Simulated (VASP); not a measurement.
Computed with PBEsol GGA, VASP's PBE PAW potentials (set 64) (plane waves; VASP 6.6.1).

Input for VASP

POSCAR:
```
TiRu
3.0416510
  1.0000001482   0.0000000000   0.0000000000
  0.0000000000   1.0000001482   0.0000000000
  0.0000000000   0.0000000000   1.0000001482
Ti Ru
1 1
Direct
  0.0000000000   0.0000000000   0.0000000000
  0.5000000000   0.5000000000   0.5000000000
```

### KPOINTS
```
Automatic mesh
0
Gamma
  11 11 11
0 0 0
```

### INCAR
```
SYSTEM = TiRu
PREC = Accurate; ENCUT = 530; LREAL = .FALSE.
LASPH = .TRUE.
EDIFF = 1E-7; NELM = 100; ALGO = Normal
LMAXMIX = 4
ISMEAR = 1; SIGMA = 0.1
GGA = PS
IBRION = 6; NSW = 1; ISIF = 3
POTIM = 0.015; NFREE = 2
LWAVE = .FALSE.; LCHARG = .FALSE.
```

POTCAR, in this order: Ti_sv Ru_pv (PBE.64 set). Program: vasp_std.

### Question
What will the output report for the number of irreducible k-points (NKPTS), number of bands (NBANDS), largest plane-wave count, number of space-group operations, FFT grid (NGX, NGY, NGZ)?

### Answer

| Item | Value |
|---|---|
| number of irreducible k-points (NKPTS) | 56 |
| number of bands (NBANDS) | 17 |
| largest plane-wave count | 800 |
| number of space-group operations | 48 |
| FFT grid (NGX, NGY, NGZ) | 24 × 24 × 24 |

The structure comes from a computed database's TiRu entry (Pm-3m); how it stands against other phases isn't given here. It was relaxed first.
